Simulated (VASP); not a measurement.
Calculation: PBEsol GGA, VASP's PBE PAW potentials (set 64) (plane waves; VASP 6.6.1).

Input for VASP

INCAR:
```
ALGO=Normal
EDIFF=1E-6
ENCUT=300
GGA=PS
ISIF=2
ISMEAR=-1
LASPH=.TRUE.
LCHARG=.FALSE.
LMAXMIX=6
LREAL=.FALSE.
LWAVE=.FALSE.
NELM=100
PREC=Accurate
SIGMA=0.05
SYSTEM=LaIn3
```

**KPOINTS**
```
Automatic mesh
0
Gamma
7 7 7
0 0 0
```

### POSCAR
```
LaIn3
1
    4.6519070000     0.0000000000     0.0000000000
    0.0000000000     4.6519070000     0.0000000000
    0.0000000000     0.0000000000     4.6519070000
In La
3 1
Direct
  0.0000000000   0.5000000000   0.5000000000
  0.5000000000   0.5000000000   0.0000000000
  0.5000000000   0.0000000000   0.5000000000
  0.0000000000   0.0000000000   0.0000000000
```

POTCAR, in this order: In_d La (PBE.64 set). Program: vasp_std.

The resulting files:

File OUTCAR:
```
 ion  position               nearest neighbor table
   1  0.000  0.500  0.500-   2 3.29   3 3.29   4 3.29   2 3.29   4 3.29   3 3.29   4 3.29   4 3.29
                             2 3.29   3 3.29   2 3.29   3 3.29
   2  0.500  0.500  0.000-   1 3.29   3 3.29   4 3.29   1 3.29   3 3.29   3 3.29   4 3.29   3 3.29
                             1 3.29   4 3.29   1 3.29   4 3.29
   3  0.500  0.000  0.500-   1 3.29   2 3.29   4 3.29   2 3.29   4 3.29   1 3.29   2 3.29   2 3.29
                             1 3.29   4 3.29   4 3.29   1 3.29
   4  0.000  0.000  0.000-   1 3.29   2 3.29   3 3.29   1 3.29   3 3.29   1 3.29   2 3.29   1 3.29
                             2 3.29   3 3.29   3 3.29   2 3.29
  LATTYP: Found a simple cubic cell.
 ALAT       =     4.6519070000
 Subroutine PRICEL returns:
 Original cell was already a primitive cell.
 Subroutine GETGRP returns: Found 48 space group operations
The static configuration has the point symmetry O_h .
The dynamic configuration has the point symmetry O_h .
 Subroutine INISYM returns: Found 48 space group operations
 Subroutine IBZKPT returns following result:
 Found     20 irreducible k-points:

 Following reciprocal coordinates:
            Coordinates               Weight
  0.000000  0.000000  0.000000      1.000000
  0.142857  0.000000  0.000000      6.000000
  0.285714  0.000000  0.000000      6.000000
  0.428571  0.000000  0.000000      6.000000
  0.142857  0.142857  0.000000     12.000000
  0.285714  0.142857  0.000000     24.000000
  0.428571  0.142857  0.000000     24.000000
  0.285714  0.285714  0.000000     12.000000
  0.428571  0.285714  0.000000     24.000000
  0.428571  0.428571  0.000000     12.000000
  0.142857  0.142857  0.142857      8.000000
  0.285714  0.142857  0.142857     24.000000
  0.428571  0.142857  0.142857     24.000000
  0.285714  0.285714  0.142857     24.000000
  0.428571  0.285714  0.142857     48.000000
  0.428571  0.428571  0.142857     24.000000
  0.285714  0.285714  0.285714      8.000000
  0.428571  0.285714  0.285714     24.000000
  0.428571  0.428571  0.285714     24.000000
  0.428571  0.428571  0.428571      8.000000
   k-points           NKPTS =     20   k-points in BZ     NKDIM =     20   number of bands    NBANDS=     30
   number of dos      NEDOS =    301   number of ions     NIONS =      4
   total plane-waves  NPLWV =  21952
   dimension x,y,z NGX =    28 NGY =   28 NGZ =   28
   dimension x,y,z NGXF=    56 NGYF=   56 NGZF=   56
   ions per type =               3   1
   PREC   = accura    normal or accurate (medium, high low for compatibility)
   ISTART =      0    job   : 0-new  1-cont  2-samecut
   ICHARG =      2    charge: 1-file 2-atom 10-const
   ISPIN  =      1    spin polarized calculation?
   LNONCOLLINEAR =      F non collinear calculations
   LSORBIT =      F    spin-orbit coupling
   INIWAV =      1    electr: 0-lowe 1-rand  2-diag
   ENCUT  =  300.0 eV  22.05 Ry    4.70 a.u.   6.57  6.57  6.57*2*pi/ulx,y,z
   NELM   =    100;   NELMIN=  2; NELMDL= -5     # of ELM steps
   EDIFF  = 0.1E-05   stopping-criterion for ELM
   LREAL  =      F    real-space projection
   NLSPLINE    = F    spline interpolate recip. space projectors
   LMAXMIX     =    6 max onsite mixed and CHGCAR
   VOSKOWN=      0    Vosko Wilk Nusair interpolation
   EDIFFG = 0.1E-04   stopping-criterion for IOM
   NSW    =      0    number of steps for IOM
   NBLOCK =      1;   KBLOCK =      1    inner block; outer block
   IBRION =     -1    ionic relax: 0-MD 1-quasi-New 2-CG
   NFREE  =      0    steps in history (QN), initial steepest desc. (CG)
   ISIF   =      2    stress and relaxation
   ISYM   =      2    0-nonsym 1-usesym 2-fastsym
   TEIN   =    0.0    initial temperature
   TEBEG  =    0.0;   TEEND  =   0.0 temperature during run
   SMASS  =  -3.00    Nose mass-parameter (am)
   PSTRESS=    0.0 pullay stress
   NELECT =      50.0000    total number of electrons
   EFERMI =   0.00;   METHOD = LEGACY
...
```

File OSZICAR:
```
       N       E                     dE             d eps       ncg     rms          rms(c)
DAV:   1     0.447615871505E+03    0.44762E+03   -0.15649E+04  1200   0.171E+03
DAV:   2     0.619139945844E+02   -0.38570E+03   -0.37783E+03  1216   0.417E+02
DAV:   3    -0.100528655933E+02   -0.71967E+02   -0.70323E+02  1484   0.208E+02
DAV:   4    -0.167807401308E+02   -0.67279E+01   -0.65164E+01  2082   0.586E+01
DAV:   5    -0.171222347841E+02   -0.34149E+00   -0.33821E+00  2088   0.105E+01    0.674E+00
DAV:   6    -0.164349441586E+02    0.68729E+00   -0.30511E+00  1772   0.162E+01    0.291E+00
DAV:   7    -0.163875239135E+02    0.47420E-01   -0.25168E-01  1938   0.476E+00    0.117E+00
DAV:   8    -0.163743461884E+02    0.13178E-01   -0.35761E-02  1932   0.148E+00    0.345E-01
DAV:   9    -0.163743493354E+02   -0.31470E-05   -0.40730E-03  1890   0.526E-01    0.112E-01
DAV:  10    -0.163744842091E+02   -0.13487E-03   -0.80142E-04  2228   0.185E-01    0.394E-02
DAV:  11    -0.163745125504E+02   -0.28341E-04   -0.13563E-04  2068   0.651E-02    0.224E-02
DAV:  12    -0.163745217330E+02   -0.91826E-05   -0.50690E-05  1842   0.425E-02    0.759E-03
DAV:  13    -0.163745230035E+02   -0.12705E-05   -0.14840E-05  1906   0.193E-02    0.472E-03
DAV:  14    -0.163745234297E+02   -0.42624E-06   -0.16388E-06  1308   0.878E-03
   1 F= -.16374523E+02 E0= -.16364787E+02  d E =-.194721E-01
```

OUTCAR:
```
------------------------ aborting loop because EDIFF is reached ----------------------------------------
  FORCE on cell =-STRESS in cart. coord.  units (eV):
  Direction    XX          YY          ZZ          XY          YZ          ZX
  --------------------------------------------------------------------------------------
  Total        1.2139750      1.2139750      1.2139750      0.0000000     -0.0000000     -0.0000000
  in kB       19.3208959     19.3208959     19.3208959      0.0000000     -0.0000000     -0.0000000
  external PRESSURE =      19.3208959 kB  Pullay stress =       0.0000000 kB
  volume of cell :      100.67
      direct lattice vectors                 reciprocal lattice vectors
     4.651907000  0.000000000  0.000000000     0.214965604  0.000000000  0.000000000
     0.000000000  4.651907000  0.000000000     0.000000000  0.214965604  0.000000000
     0.000000000  0.000000000  4.651907000     0.000000000  0.000000000  0.214965604
 POSITION                                       TOTAL-FORCE (eV/Angst)
 -----------------------------------------------------------------------------------
      0.00000      2.32595      2.32595         0.000000      0.000000      0.000000
      2.32595      2.32595      0.00000         0.000000      0.000000      0.000000
      2.32595      0.00000      2.32595         0.000000      0.000000      0.000000
      0.00000      0.00000      0.00000         0.000000      0.000000      0.000000
 -----------------------------------------------------------------------------------
    total drift:                                0.000000      0.000000      0.000000
  FREE ENERGIE OF THE ION-ELECTRON SYSTEM (eV)
  ---------------------------------------------------
  free  energy   TOTEN  =       -16.3745234297 eV

  energy  without entropy=      -16.3550513789  energy(sigma->0) =      -16.36478740
```
(Selected blocks of OUTCAR.)

File OUTCAR:
```
 val. band max:        8.6658591816   @ k =   0.2857   0.1429   0.0000

 cond. band min:       8.7784223600   @ k =   0.2857   0.1429   0.1429


 Fermi energy:         8.7210736426

 k-point     1 :       0.0000    0.0000    0.0000
  band No.  band energies     occupation
      1     -23.5448      2.00000
      2      -7.3495      2.00000
      3      -7.3495      2.00000
      4      -7.3495      2.00000
      5      -5.7626      2.00000
      6      -5.7626      2.00000
      7      -5.7626      2.00000
      8      -5.7490      2.00000
      9      -5.5896      2.00000
     10      -5.5896      2.00000
     11      -5.4590      2.00000
     12      -5.4590      2.00000
     13      -5.4590      2.00000
     14      -5.3525      2.00000
     15      -5.3525      2.00000
     16      -5.2087      2.00000
     17      -5.1788      2.00000
     18      -5.1788      2.00000
     19      -5.1788      2.00000
     20      -0.0393      2.00000
     21       5.7787      2.00000
     22       5.7787      2.00000
     23       7.6841      2.00000
     24       7.6841      2.00000
     25       7.6841      2.00000
     26      10.5308      0.00000
     27      10.5308      0.00000
     28      10.5308      0.00000
     29      11.1542      0.00000
     30      11.2083      0.00000

 k-point     2 :       0.1429    0.0000    0.0000
  band No.  band energies     occupation
      1     -23.5435      2.00000
      2      -7.4078      2.00000
      3      -7.3690      2.00000
      4      -7.3690      2.00000
      5      -5.7563      2.00000
      6      -5.7293      2.00000
      7      -5.7293      2.00000
      8      -5.7209      2.00000
      9      -5.5746      2.00000
     10      -5.5712      2.00000
     11      -5.4649      2.00000
     12      -5.4353      2.00000
     13      -5.4353      2.00000
     14      -5.3633      2.00000
     15      -5.3519      2.00000
     16      -5.2224      2.00000
     17      -5.2075      2.00000
     18      -5.2075      2.00000
...
```

The result is a metal: the "val. band max" and "cond. band min" above are only the mesh levels on either side of the Fermi energy, within a partly filled band, and not the edges of a gap.

At this cut-off the stress carries a Pulay error, which pulls relaxed volumes low. Unless said otherwise, spin-orbit coupling is left out, though it shifts the bands of the heavy elements here.

The structure was generated: LaIn3 was put into an ordered model structure, which need not be its known phase. The cell was not relaxed at this level.
